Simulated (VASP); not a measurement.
Calculation: LDA (Ceperley-Alder, Perdew-Zunger), VASP's LDA PAW potentials (set 64) (plane waves; VASP 6.6.1).

VASP ran on this input.

INCAR:
```
SYSTEM = GaN
PREC = Accurate; ENCUT = 620; LREAL = F
LASPH = T
EDIFF = 1E-6; NELM = 100; ALGO = Normal
LMAXMIX = 4
ISMEAR = 0; SIGMA = 0.05
IBRION = 2; NSW = 40; ISIF = 4
EDIFFG = -0.005
LWAVE = F; LCHARG = F
```

**POSCAR**
```
GaN
1.0
  1.5952666866  -2.7630829155   0.0000000000
  1.5952666866   2.7630829155   0.0000000000
  0.0000000000   0.0000000000   5.1944939070
Ga N
2 2
Cart
  1.5952666866  -0.9210294806   2.5975106099
  1.5952666866   0.9210294806   0.0002636564
  1.5952666866  -0.9210294806   4.5553075000
  1.5952666866   0.9210294806   1.9580605465
```

KPOINTS:
```
Automatic mesh
0
Gamma
9 9 5
0 0 0
```

POTCAR, in this order: Ga_d N (LDA.64 set). Program: vasp_std.

Output of the run:

OSZICAR:
```
       N       E                     dE             d eps       ncg     rms          rms(c)
DAV:   1     0.292338937806E+03    0.29234E+03   -0.20586E+04  1624   0.341E+03
DAV:   2     0.790824493829E+01   -0.28443E+03   -0.27440E+03  1712   0.565E+02
DAV:   3    -0.303359604171E+02   -0.38244E+02   -0.37833E+02  1818   0.163E+02
DAV:   4    -0.318977168575E+02   -0.15618E+01   -0.15570E+01  2202   0.341E+01
DAV:   5    -0.319200541718E+02   -0.22337E-01   -0.22311E-01  1830   0.377E+00    0.106E+01
DAV:   6    -0.279043985725E+02    0.40157E+01   -0.15655E+01  2872   0.587E+01    0.316E+00
DAV:   7    -0.279484434643E+02   -0.44045E-01   -0.14861E+00  1740   0.100E+01    0.254E+00
DAV:   8    -0.279125142194E+02    0.35929E-01   -0.34819E-01  2702   0.742E+00    0.102E+00
DAV:   9    -0.278875935392E+02    0.24921E-01   -0.11931E-01  2718   0.551E+00    0.318E-01
DAV:  10    -0.278888657177E+02   -0.12722E-02   -0.59041E-03  2164   0.949E-01    0.156E-01
DAV:  11    -0.278881683009E+02    0.69742E-03   -0.35340E-03  2514   0.108E+00    0.345E-02
DAV:  12    -0.278882051050E+02   -0.36804E-04   -0.37602E-04  1724   0.141E-01    0.400E-02
DAV:  13    -0.278882295806E+02   -0.24476E-04   -0.36885E-05  2430   0.704E-02    0.642E-02
DAV:  14    -0.278882028363E+02    0.26744E-04   -0.32187E-04  2724   0.222E-01    0.335E-02
DAV:  15    -0.278882066342E+02   -0.37978E-05   -0.20605E-05  1788   0.365E-02    0.373E-02
DAV:  16    -0.278881995343E+02    0.70999E-05   -0.72505E-06  1864   0.353E-02    0.229E-02
DAV:  17    -0.278881959412E+02    0.35931E-05   -0.81160E-06  2020   0.303E-02    0.856E-03
DAV:  18    -0.278881955919E+02    0.34935E-06   -0.32740E-06  1314   0.139E-02
   1 F= -.27888196E+02 E0= -.27888196E+02  d E =-.278882E+02
       N       E                     dE             d eps       ncg     rms          rms(c)
DAV:   1    -0.278883977659E+02   -0.20182E-03   -0.73385E-03  1816   0.718E-01    0.759E-02
DAV:   2    -0.278882980138E+02    0.99752E-04   -0.30032E-04  2142   0.277E-01    0.450E-02
DAV:   3    -0.278882382941E+02    0.59720E-04   -0.10080E-04  2258   0.154E-01    0.382E-03
DAV:   4    -0.278882407563E+02   -0.24622E-05   -0.28543E-05  1638   0.575E-02    0.256E-03
DAV:   5    -0.278882406695E+02    0.86861E-07   -0.65095E-07   936   0.910E-03
   2 F= -.27888241E+02 E0= -.27888241E+02  d E =-.450776E-04
       N       E                     dE             d eps       ncg     rms          rms(c)
DAV:   1    -0.278882658897E+02   -0.25133E-04   -0.10002E-03  1822   0.265E-01    0.281E-02
DAV:   2    -0.278882521579E+02    0.13732E-04   -0.40830E-05  2204   0.101E-01    0.166E-02
DAV:   3    -0.278882439600E+02    0.81979E-05   -0.12799E-05  2070   0.572E-02    0.147E-03
DAV:   4    -0.278882443406E+02   -0.38061E-06   -0.43242E-06  1568   0.226E-02
   3 F= -.27888244E+02 E0= -.27888244E+02  d E =-.487487E-04
       N       E                     dE             d eps       ncg     rms          rms(c)
DAV:   1    -0.278882445531E+02   -0.59308E-06   -0.13585E-05  1800   0.311E-02    0.310E-03
DAV:   2    -0.278882443636E+02    0.18953E-06   -0.46188E-07   828   0.118E-02
   4 F= -.27888244E+02 E0= -.27888244E+02  d E =-.487717E-04
       N       E                     dE             d eps       ncg     rms          rms(c)
DAV:   1    -0.278882472658E+02   -0.27127E-05   -0.19305E-04  1788   0.116E-01    0.123E-02
DAV:   2    -0.278882446413E+02    0.26245E-05   -0.70973E-06  2006   0.423E-02    0.731E-03
DAV:   3    -0.278882430636E+02    0.15777E-05   -0.22577E-06  1386   0.248E-02    0.554E-04
DAV:   4    -0.278882431564E+02   -0.92759E-07   -0.99583E-07   822   0.117E-02
   5 F= -.27888243E+02 E0= -.27888243E+02  d E =-.475645E-04
       N       E                     dE             d eps       ncg     rms          rms(c)
DAV:   1    -0.278882458695E+02   -0.28059E-05   -0.83675E-05  1804   0.770E-02    0.807E-03
DAV:   2    -0.278882446624E+02    0.12071E-05   -0.29308E-06  1494   0.294E-02    0.479E-03
DAV:   3    -0.278882439808E+02    0.68160E-06   -0.14118E-06   924   0.164E-02
   6 F= -.27888244E+02 E0= -.27888244E+02  d E =-.483889E-04
       N       E                     dE             d eps       ncg     rms          rms(c)
DAV:   1    -0.278882442451E+02    0.41728E-06   -0.49967E-06  1656   0.209E-02    0.196E-03
DAV:   2    -0.278882441926E+02    0.52582E-07   -0.19343E-07   792   0.724E-03
   7 F= -.27888244E+02 E0= -.27888244E+02  d E =-.486007E-04
       N       E                     dE             d eps       ncg     rms          rms(c)
DAV:   1    -0.278882444157E+02   -0.17055E-06   -0.13803E-03  1584   0.289E-01    0.934E-03
DAV:   2    -0.278882485029E+02   -0.40872E-05   -0.61041E-05  1822   0.820E-02    0.536E-03
DAV:   3    -0.278882476590E+02    0.84388E-06   -0.24454E-06  1596   0.185E-02
   8 F= -.27888248E+02 E0= -.27888248E+02  d E =-.346648E-05
```

File OUTCAR:
```
------------------------ aborting loop because EDIFF is reached ----------------------------------------
  FORCE on cell =-STRESS in cart. coord.  units (eV):
  Direction    XX          YY          ZZ          XY          YZ          ZX
  --------------------------------------------------------------------------------------
  Total       -1.6450009     -1.6450008     -1.6535450      0.0000000      0.0000000      0.0000000
  in kB      -57.5540999    -57.5540984    -57.8530343      0.0000000      0.0000000      0.0000000
  external PRESSURE =     -57.6537442 kB  Pullay stress =       0.0000000 kB
  volume of cell :       45.79
      direct lattice vectors                 reciprocal lattice vectors
     1.594671417 -2.762051881 -0.000000000     0.313544217 -0.181024840  0.000000000
     1.594671417  2.762051881  0.000000000     0.313544217  0.181024840 -0.000000000
     0.000000000  0.000000000  5.198372696     0.000000000 -0.000000000  0.192367892
  FREE ENERGIE OF THE ION-ELECTRON SYSTEM (eV)
  ---------------------------------------------------
  free  energy   TOTEN  =       -27.8882476590 eV

  energy  without entropy=      -27.8882476590  energy(sigma->0) =      -27.88824766

 reached required accuracy - stopping structural energy minimisation
```
(Selected blocks of OUTCAR.)

### CONTCAR
```
GaN
   1.00000000000000
     1.5946714168040403   -2.7620518813847603   -0.0000000000000000
     1.5946714168040403    2.7620518813847603    0.0000000000000000
     0.0000000000000000    0.0000000000000000    5.1983726964680690
  Ga              N
     2     2
Direct
     0.6666669999999968    0.3333330000000032    0.5002335653379250
     0.3333330000000032    0.6666669999999968    0.0002335653379250
     0.6666669999999968    0.3333330000000032    0.8767664346620775
     0.3333330000000032    0.6666669999999968    0.3767664346620773
```

The compound is GaN in the wurtzite structure. This cell is one point of a volume scan, at 1.03 of the reference volume. Symmetry was kept, so distortions that lower it aren't found.
